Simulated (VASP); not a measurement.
# Sr3Al2Ge2 (Immm) in VASP: single point with r2SCAN

Aim: the single point of Sr3Al2Ge2 with r2SCAN.

All numbers are computed with VASP 6.6.1; they aren't measurements. Logs are shortened: lines on timing, memory, paths and dates and some standing lists are left out, and cuts for length are marked.

### 1 The cell of the first run

It takes space group Immm (No. 71, orthorhombic). The conventional cell has a = 4.383 Å, b = 4.854 Å, c = 19.433 Å, α = 90.00°, β = 90.00°, γ = 90.00°. Within 3.5 Å of Ge (site symmetry mm2) lie 2 Al at 2.65 Å and 5 Sr at 3.37 to 3.40 Å. Al (site symmetry mm2) has 1 Al at 2.52 Å and 2 Ge at 2.65 Å and 6 Sr at 3.34 to 3.50 Å within 3.6 Å. Sr (site symmetry mmm) has 8 Al at 3.50 Å and 4 Ge at 3.67 Å and 6 Sr at 4.18 to 4.38 Å within 4.6 Å. Within 4.4 Å of Sr (site symmetry mm2) lie 2 Al at 3.34 Å and 5 Ge at 3.37 to 3.40 Å and 8 Sr at 4.18 to 4.38 Å.

### 2 Single point, r2SCAN

File POSCAR:

```
Sr3Al2Ge2
1.0
    0.0000000000      0.0000000000      4.8536290000
    4.3833850000      0.0000000000      0.0000000000
    2.1916920000      9.7165840000     -2.4268140000
Ge Al Sr
2 2 3
Direct
    0.3584000000      0.6416000000      0.7168000000
    0.6416000000      0.3584000000      0.2832000000
    0.4351000000      0.0649000000      0.8702000000
    0.5649000000      0.9351000000      0.1298000000
    0.0000000000      0.5000000000      0.0000000000
    0.1832000000      0.8168000000      0.3664000000
    0.8168000000      0.1832000000      0.6336000000
```

File INCAR.step1:

```
  PREC = Accurate
  ENCUT = 550
  ISMEAR = 0
  SIGMA = 0.256
  LREAL = False
  LASPH = True
  NELM = 120
  NBANDS = 41
  GGA = PE
  ALGO = Normal
  EDIFF = 1E-5
  LWAVE = True
  LCHARG = False
  GGA_COMPAT = False
```

File INCAR.step2:

```
  PREC = Accurate
  ENCUT = 550
  EDIFF = 1E-6
  ISMEAR = 0
  SIGMA = 0.256
  LREAL = False
  LASPH = True
  NELM = 120
  ALGO = Normal
  ISIF = 2
  LWAVE = False
  LCHARG = True
  METAGGA = R2SCAN
  LMIXTAU = True
  LELF = True
  LVHAR = True
  NBANDS = 41
  ISTART = 1
  GGA_COMPAT = False
```

File KPOINTS:

```
Automatic mesh
0
Gamma
  7 7 7
```

Potentials or basis: VASP PAW PBE potentials, release 64 (Ge_d, Al, Sr_sv).

Launch:

```bash
$ cat potpaw_PBE.64/Ge_d/POTCAR potpaw_PBE.64/Al/POTCAR potpaw_PBE.64/Sr_sv/POTCAR > POTCAR
$ cp INCAR.step1 INCAR
$ mpirun -np 1 vasp_std > vasp.out
$ cp INCAR.step2 INCAR
$ mpirun -np 1 vasp_std > vasp.out
```

OUTCAR:

```text
PREC = Accurate
   ENCUT = 550
   EDIFF = 1E-6
   ISMEAR = 0
   LREAL = False
   LASPH = True
   NELM = 120
   ISIF = 2
   METAGGA = R2SCAN
   ISTART = 1

 ion  position               nearest neighbor table
   1  0.358  0.642  0.717-   3 2.65   3 2.65   7 3.37   7 3.37   7 3.37   7 3.37   6 3.40   5 3.67
                             5 3.67
   2  0.642  0.358  0.283-   4 2.65   4 2.65   6 3.37   6 3.37   6 3.37   6 3.37   7 3.40   5 3.67
                             5 3.67
   3  0.435  0.065  0.870-   4 2.52   1 2.65   1 2.65   7 3.34   7 3.34   5 3.50   5 3.50   5 3.50
                             5 3.50
   4  0.565  0.935  0.130-   3 2.52   2 2.65   2 2.65   6 3.34   6 3.34   5 3.50   5 3.50   5 3.50
                             5 3.50
   5  0.000  0.500  0.000-   3 3.50   4 3.50   3 3.50   4 3.50   4 3.50   3 3.50   3 3.50   4 3.50
                             2 3.67   1 3.67   1 3.67   2 3.67   6 4.18   7 4.18   6 4.18   7 4.18
   6  0.183  0.817  0.366-   4 3.34   4 3.34   2 3.37   2 3.37   2 3.37   2 3.37   1 3.40   7 4.18
                             7 4.18   7 4.18   7 4.18   5 4.18   5 4.18
   7  0.817  0.183  0.634-   3 3.34   3 3.34   1 3.37   1 3.37   1 3.37   1 3.37   2 3.40   6 4.18
                             6 4.18   6 4.18   6 4.18   5 4.18   5 4.18

  LATTYP: Found a body centered orthorhombic cell.
 ALAT       =     4.3833850000
 B/A-ratio  =     1.1072787355
 C/A-ratio  =     4.4333701010

  Lattice vectors:

 A1 = (  -2.1916920000,  -9.7165840000,   2.4268140000)
 A2 = (   2.1916930000,  -9.7165840000,  -2.4268150000)
 A3 = (   2.1916920000,   9.7165840000,   2.4268150000)

Analysis of symmetry for initial positions (statically):
=====================================================================
 Subroutine PRICEL returns:
 Original cell was already a primitive cell.

 Routine SETGRP: Setting up the symmetry group for a
 body centered orthorhombic supercell.

 Subroutine GETGRP returns: Found  8 space group operations
 (whereof  8 operations were pure point group operations)
 out of a pool of  8 trial point group operations.

The static configuration has the point symmetry D_2h.

Analysis of symmetry for dynamics (positions and initial velocities):
=====================================================================
 Subroutine PRICEL returns:
 Original cell was already a primitive cell.

 Routine SETGRP: Setting up the symmetry group for a
 body centered orthorhombic supercell.

 Subroutine GETGRP returns: Found  8 space group operations
 (whereof  8 operations were pure point group operations)
 out of a pool of  8 trial point group operations.

The dynamic configuration has the point symmetry D_2h.

 Subroutine INISYM returns: Found  8 space group operations
 (whereof  8 operations are pure point group operations),
 and found     1 'primitive' translations

----------------------------------------------------------------------------------------

                                     Primitive cell

  volume of cell :     206.7235

  direct lattice vectors                    reciprocal lattice vectors
     0.000000000  0.000000000  4.853629000     0.000000000  0.051458403  0.206031405
     4.383385000  0.000000000  0.000000000     0.228134193 -0.051458402  0.000000000
     2.191692000  9.716584000 -2.426814000     0.000000000  0.102916828  0.000000000

  length of vectors
     4.853629000  4.383385000 10.252070261     0.212360323  0.233865725  0.102916828

  position of ions in fractional coordinates (direct lattice)
     0.358400000  0.641600000  0.716800000
     0.641600000  0.358400000  0.283200000
     0.435100000  0.064900000  0.870200000
     0.564900000  0.935100000  0.129800000
     0.000000000  0.500000000  0.000000000
     0.183200000  0.816800000  0.366400000
     0.816800000  0.183200000  0.633600000

  ion indices of the primitive-cell ions
   primitive index   ion index
                 1           1
                 2           2
                 3           3
                 4           4
                 5           5
                 6           6
                 7           7

----------------------------------------------------------------------------------------

 KPOINTS: Automatic mesh

Automatic generation of k-mesh.
 Grid dimensions read from file:
 generate k-points for:    7    7    7

 Generating k-lattice:

  Cartesian coordinates                     Fractional coordinates (reciprocal lattice)
     0.000000000  0.007351200  0.029433058     0.142857143  0.000000000 -0.000000000
     0.032590599 -0.007351200  0.000000000     0.000000000  0.142857143  0.000000000
     0.000000000  0.014702404  0.000000000     0.000000000  0.000000000  0.142857143

  Length of vectors
     0.030337189  0.033409389  0.014702404

  Shift w.r.t. Gamma in fractional coordinates (k-lattice)
     0.000000000  0.000000000  0.000000000

 Subroutine IBZKPT returns following result:
 ===========================================

 Found     64 irreducible k-points:

 Following reciprocal coordinates:
            Coordinates               Weight
  0.000000  0.000000  0.000000      1.000000
  0.142857  0.000000  0.000000      4.000000
  0.285714  0.000000  0.000000      4.000000
  0.428571  0.000000  0.000000      4.000000
  0.000000  0.142857  0.000000      4.000000
  0.142857  0.142857  0.000000      4.000000
[... 16 lines left out ...]
 -0.428571  0.428571  0.000000      8.000000
 -0.285714  0.428571  0.000000      8.000000
 [... further k-points ...]
   k-points           NKPTS =     64   k-points in BZ     NKDIM =     64   number of bands    NBANDS=     41
   number of dos      NEDOS =    301   number of ions     NIONS =      7
   total plane-waves  NPLWV = 115200
   dimension x,y,z NGX =    40 NGY =   36 NGZ =   80
   dimension x,y,z NGXF=    80 NGYF=   72 NGZF=  160
   ions per type =               2   2   3
   NGX,Y,Z   is equivalent  to a cutoff of  13.70, 13.65, 12.97 a.u.
   NGXF,Y,Z  is equivalent  to a cutoff of  27.40, 27.31, 25.95 a.u.
 SYSTEM =  unknown system
   PREC   = accura    normal or accurate (medium, high low for compatibility)
   ISTART =      1    job   : 0-new  1-cont  2-samecut
   ICHARG =      0    charge: 1-file 2-atom 10-const
   ISPIN  =      1    spin polarized calculation?
   LNONCOLLINEAR =      F non collinear calculations
   LSORBIT =      F    spin-orbit coupling
   LASPH  =      T    aspherical Exc in radial PAW
   ENCUT  =  550.0 eV  40.42 Ry    6.36 a.u.   9.28  8.38 19.60*2*pi/ulx,y,z
   NELM   =    120;   NELMIN=  2; NELMDL=  0     # of ELM steps
   EDIFF  = 0.1E-05   stopping-criterion for ELM
   LREAL  =      F    real-space projection
   EDIFFG = 0.1E-04   stopping-criterion for IOM
   NSW    =      0    number of steps for IOM
   IBRION =     -1    ionic relax: 0-MD 1-quasi-New 2-CG
   NFREE  =      0    steps in history (QN), initial steepest desc. (CG)
   ISIF   =      2    stress and relaxation
   ISYM   =      2    0-nonsym 1-usesym 2-fastsym
   POTIM  = 0.5000    time-step for ionic-motion
   TEBEG  =    0.0;   TEEND  =   0.0 temperature during run
   PSTRESS=    0.0 pullay stress
   NELECT =      64.0000    total number of electrons
   NUPDOWN=      -1.0000    fix difference up-down
   EMIN   =  10.00;   EMAX   =-10.00  energy-range for DOS
   EFERMI =   0.00;   METHOD = LEGACY
   ISMEAR =     0;   SIGMA  =   0.26  broadening in eV -4-tet -1-fermi 0-gaus
   EFERMI_NEDOS =   21; number of points for ismear=-14 and -15
   IALGO  =     38    algorithm
   IMIX   =      4    mixing-type and parameters
     AMIX     =   0.40;   BMIX     =  1.00
     AMIX_MAG =   1.60;   BMIX_MAG =  1.00
  volume/ion in A,a.u.               =      29.53       199.29
  Fermi-wavevector in a.u.,A,eV,Ry     =   1.107486  2.092845 16.687887  1.226525
  Thomas-Fermi vector in A             =   2.244001
   LORBIT       =      0    0 simple, 1 ext, 2 COOP (PROOUT), +10 PAW based schemes
   METAGGA = R2SCAN    functional components
   LHFCALC =     F    Hartree Fock is set to
   AEXX    =    0.0000 exact exchange contribution
   IVDW    =     0    specifies the selected vdW correction
   LEPSILON=     F    determine dielectric tensor
   LRPA    =     F    only Hartree local field effects (RPA)
 non-spin polarized calculation
 Gauss-broadening in eV      SIGMA  =   0.26
  energy-cutoff  :      550.00
  volume of cell :      206.72
 maximum number of plane-waves:      6097
 NGX is ok and might be reduce to    40
   NGX = 19   NGY = 17   NGZ = 39

 number of electron      63.9999998 magnetization

 Free energy of the ion-electron system (eV)
  ---------------------------------------------------
  ext. energy  EPLUGINS =         0.00000000
  ---------------------------------------------------
  free energy    TOTEN  =       -90.65263037 eV

  energy without entropy =      -90.59023831  energy(sigma->0) =      -90.62143434

 E-fermi :   3.6075     XC(G=0):  -9.3955

 val. band max:        3.5764769597   @ k =   0.1429   0.4286   0.0000
 cond. band min:       3.6460263764   @ k =   0.1429   0.0000   0.4286
 fundamental gap:      0.0695494167
 Fermi energy:         3.6074976628

 k-point     1 :       0.0000    0.0000    0.0000
  band No.  band energies     occupation
      1     -33.7188      2.00000
      2     -33.7053      2.00000
      3     -33.4122      2.00000
      4     -20.9546      2.00000
      5     -20.9544      2.00000
      6     -20.9497      2.00000
[... 33 lines left out ...]
     40       6.7184      0.00000
     41       6.8866      0.00000

 k-point     2 :       0.1429    0.0000    0.0000
  band No.  band energies     occupation
      1     -33.7180      2.00000
      2     -33.7058      2.00000
      3     -33.4120      2.00000
      4     -20.9546      2.00000
      5     -20.9544      2.00000
      6     -20.9497      2.00000
[... 957 lines left out ...]
     40       7.9325      0.00000
     41       8.0111      0.00000

 k-point    24 :      -0.2857    0.4286    0.0000
  band No.  band energies     occupation
      1     -33.7090      2.00000
      2     -33.7071      2.00000
      3     -33.4081      2.00000
      4     -20.9554      2.00000
      5     -20.9554      2.00000
      6     -20.9467      2.00000
[... 33 lines left out ...]
     40       7.8656      0.00000
     41       8.0693      0.00000

 [... further k-points ...]

------------------------ aborting loop because EDIFF is reached ----------------------------------------

  FORCE on cell =-STRESS in cart. coord.  units (eV):
  Direction    XX          YY          ZZ          XY          YZ          ZX
  --------------------------------------------------------------------------------------
  -------------------------------------------------------------------------------------
  Total       -4.8602593     -1.8197768     -0.4119818      0.0000001     -0.0000001      0.0000000
  in kB      -37.6686641    -14.1038894     -3.1929993      0.0000007     -0.0000007      0.0000000
  external PRESSURE =     -18.3218509 kB  Pullay stress =       0.0000000 kB

 VOLUME and BASIS-vectors are now :
 -----------------------------------------------------------------------------
  energy-cutoff  :      550.00
  volume of cell :      206.72
      direct lattice vectors                 reciprocal lattice vectors
     0.000000000  0.000000000  4.853629000     0.000000000  0.051458403  0.206031405
     4.383385000  0.000000000  0.000000000     0.228134193 -0.051458402  0.000000000
     2.191692000  9.716584000 -2.426814000     0.000000000  0.102916828  0.000000000

 POSITION                                       TOTAL-FORCE (eV/Angst)
 -----------------------------------------------------------------------------------
      4.38338      6.96485      0.00000        -0.000000      0.351079      0.000000
      2.19169      2.75174      2.42681         0.000000     -0.351079     -0.000000
      2.19169      8.45537      0.00000         0.000000     -0.480026     -0.000000
      4.38338      1.26121      2.42681        -0.000000      0.480026      0.000000
      2.19169      0.00000      0.00000         0.000000      0.000000      0.000000
      4.38338      3.56016      0.00000        -0.000000      0.050270      0.000000
      2.19169      6.15643      2.42681         0.000000     -0.050270     -0.000000
 -----------------------------------------------------------------------------------
    total drift:                               -0.000000     -0.000000      0.000000

  FREE ENERGIE OF THE ION-ELECTRON SYSTEM (eV)
  ---------------------------------------------------
  free  energy   TOTEN  =       -90.6526303679 eV

  energy  without entropy=      -90.5902383139  energy(sigma->0) =      -90.62143434
```

Wall time 29 min (1 thread of Intel Xeon Platinum 8124M at 3.00GHz (Skylake/Cascade Lake), shared host); peak memory 0.73 GiB.

What came out:

* Free energy: -90.6526 eV
* Pressure: -1.8 GPa
* Largest force: 0.480 eV/Å
* Band gap on the k mesh: zero (bands 32 and 33 overlap by 1.13 eV)

Forces in eV/Å, atoms in the order of the input:
```
Ge   0.000  0.351  0.000
Ge   0.000 -0.351  0.000
Al   0.000 -0.480  0.000
Al   0.000  0.480  0.000
Sr   0.000  0.000  0.000
Sr   0.000  0.050  0.000
Sr   0.000 -0.050  0.000
```

Caveat: so wide a smearing shifts energies and pressures; the PAW data sets were made with another functional, which shifts forces and pressure a little.

The gap in the log of VASP goes by the Fermi energy; the results here count the filled bands.